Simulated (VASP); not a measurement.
Data:

```xyz
5
Lattice="2.2984 -3.9809 0.0000 2.2984 3.9809 0.0000 0.0000 0.0000 7.2717" Properties=species:S:1:pos:R:3 pbc="T T T"
Mg     0.0000     0.0000     0.0000
Mg     2.2984     1.3270     4.5995
Mg     2.2984    -1.3270     2.6722
Sb     2.2984     1.3270     1.6389
Sb     2.2984    -1.3270     5.6329
```

Computed with PBE GGA, VASP's PBE PAW potentials (set 64) (plane waves; VASP). Numerical set-up: 480 eV cut-off, 8×8×4 Γ-centred mesh, Gaussian smearing of 0.050 eV, potentials Mg Sb.

Each row applies one change to this cell, which was relaxed at other settings and keeps the small stress of the first row; at a fixed cut-off the stress holds a Pulay part, so it need not integrate to ΔE exactly. Stress is in GPa, positive when the cell is compressed.

| change | ΔE (meV/atom) | σxx | σyy | σzz | largest shear component, with its sign (GPa) | largest force (eV/Å) |
|---|---|---|---|---|---|---|
| none | 0.0 | 0.02 | 0.02 | -0.02 | 0.00 | 0.014 |
| isotropic strain of +0.5 % with the ions relaxed | 0.8 | -0.63 | -0.63 | -0.57 | 0.00 | 0.000 |
| isotropic strain of -0.5 % with the ions relaxed | 0.8 | 0.68 | 0.68 | 0.62 | 0.00 | 0.003 |
| isotropic strain of +1.0 % with the ions relaxed | 3.0 | -1.22 | -1.22 | -1.10 | 0.00 | 0.005 |
| isotropic strain of -1.0 % with the ions relaxed | 3.3 | 1.40 | 1.40 | 1.29 | 0.00 | 0.000 |
| isotropic strain of +1.5 % with the ions relaxed | 6.7 | -1.76 | -1.76 | -1.60 | 0.00 | 0.001 |
| isotropic strain of -1.5 % with the ions relaxed | 7.5 | 2.17 | 2.17 | 2.01 | 0.00 | 0.000 |
| isotropic strain of +2.0 % with the ions relaxed | 11.8 | -2.27 | -2.27 | -2.05 | 0.00 | 0.001 |
| isotropic strain of -2.0 % with the ions relaxed | 13.5 | 2.99 | 2.99 | 2.78 | 0.00 | 0.000 |
| isotropic strain of +2.5 % with the ions relaxed | 18.1 | -2.75 | -2.75 | -2.48 | 0.00 | 0.000 |
| isotropic strain of -2.5 % with the ions relaxed | 21.5 | 3.86 | 3.86 | 3.60 | 0.00 | 0.000 |
| isotropic strain of +3.0 % with the ions relaxed | 25.7 | -3.19 | -3.19 | -2.87 | 0.00 | 0.002 |
| isotropic strain of -3.0 % with the ions relaxed | 31.5 | 4.80 | 4.80 | 4.48 | 0.00 | 0.000 |

Failed runs are left out, and for metals the shear rows, which the mesh's noise covers.

The compound is Mg3Sb2 in the a-la2o3 structure.
